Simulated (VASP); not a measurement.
PbS (rock salt):

```xyz
2
Lattice="0.0000 2.9700 2.9700 2.9700 0.0000 2.9700 2.9700 2.9700 0.0000" Properties=species:S:1:pos:R:3 pbc="T T T"
Pb     0.0000     0.0000     0.0000
S      2.9700     2.9700     2.9700
```

The lowest empty band near L, direction along the valley's axis, from mBJ (TB09) with spin-orbit coupling in VASP (PAW); its two spin partners are averaged. The gap over the points computed is 0.65 eV, and the next band on that side lies 1.51 eV away at the edge.

Run with 400 eV cut-off, 9×9×9 Γ-centred mesh, Gaussian smearing of 0.050 eV, potentials Pb_d S.

```csv
distance from the edge in k (1/Å),distance in energy (meV)
0.018,5.6
0.025,10.7
0.035,20.6
0.050,41.0
0.070,77.2
```

**Question.** Fit E(1 + αE) = ħ²k²/2m* (ħ²/2m0 = 3.810 eV Å²) and predict the row at 0.095 1/Å.

**Answer.** Least squares on the energies gives the electron mass m* = 0.221 m0 and α = 1.23 per eV, and so 133.7 meV. The run gave 134.3 meV, +0.6 meV from the fit.

Left out are points under 3 meV from the edge, since the levels carry 0.1 meV, and points farther than half the way to the next band.

The compound is PbS in the rock salt structure. The cell was not relaxed at this level.
